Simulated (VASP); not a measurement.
An input for Quantum ESPRESSO's pw.x (written as the equivalent of a VASP run, and not itself run):

```
&CONTROL
  calculation = 'vc-relax'
  pseudo_dir = './pseudo'
  outdir = './out'
  tprnfor = .true.
  tstress = .true.
  nstep = 30
  forc_conv_thr = 0.00039
/
&SYSTEM
  ibrav = 0
  nat = 3
  ntyp = 2
  ecutwfc = 76
  occupations = 'smearing'
  smearing = 'methfessel-paxton'
  degauss = 0.00735
  input_dft = 'vdw-df2-b86r'
/
&ELECTRONS
  conv_thr = 7.3e-09
  electron_maxstep = 100
/
&IONS
/
&CELL
  cell_dofree = 'shape'
/
ATOMIC_SPECIES
  Al 26.982 Al.upf
  B 10.810 B.upf
CELL_PARAMETERS angstrom
     1.4862481   -2.5742568    0.0000000
     1.4862481    2.5742568    0.0000000
     0.0000000    0.0000000    3.2558719
ATOMIC_POSITIONS crystal
  Al   0.0000000  1.0000000  0.0000000
  B    0.3333330  0.6666670  0.5000000
  B    0.6666670  0.3333330  0.5000000
K_POINTS automatic
  12 12 9 0 0 0
```

Task: Translate this input to VASP (INCAR, KPOINTS, POSCAR, choice of POTCAR).

Result: Several could match; the one computed here: 
INCAR:
```
LCHARG=F
PREC=Accurate
NELM=100
SYSTEM=AlB2
GGA=MK
LASPH=T   # aspherical one-centre terms
LUSE_VDW=T
NSW=30   # most ionic steps
ISMEAR=1   # Methfessel-Paxton
AGGAC=0.0
PARAM2=0.7114
SIGMA=0.1   # width (eV)
LREAL=F
EDIFF=1E-7   # SCF stop (eV)
ALGO=Normal   # blocked Davidson
ZAB_VDW=-1.8867
EDIFFG=-0.01   # ionic stop
ENCUT=520   # plane-wave cut-off (eV)
LWAVE=F
ISIF=4   # ions and shape, fixed volume
IBRION=2   # conjugate gradients
PARAM1=0.1234568
```

File KPOINTS:
```
K-points
0
Gamma
 12 12 9
0 0 0
```

### POSCAR
```
AlB2
1
    1.4862481421    -2.5742568375     0.0000000000
    1.4862481421     2.5742568375     0.0000000000
    0.0000000000     0.0000000000     3.2558718525
Al B
1 2
Direct
  0.0000000000   1.0000000000   0.0000000000
  0.3333330000   0.6666670000   0.5000000000
  0.6666670000   0.3333330000   0.5000000000
```

POTCAR, in this order: Al B (PBE.64 set). Program: vasp_std.

The two are equivalent in intent, not identical: the potentials are each code's own (VASP's PAW set, PseudoDojo norm-conserving files in pw.x), so ENCUT and ecutwfc are chosen apart and not converted; conv_thr bounds pw.x's estimated SCF error, while EDIFF bounds the energy change between steps; forc_conv_thr acts on force components and is met together with etot_conv_thr.

The compound is AlB2 in the AlB2 type structure. This cell is one point of a volume scan, at 0.97 of the reference volume. Symmetry was kept, so distortions that lower it aren't found.
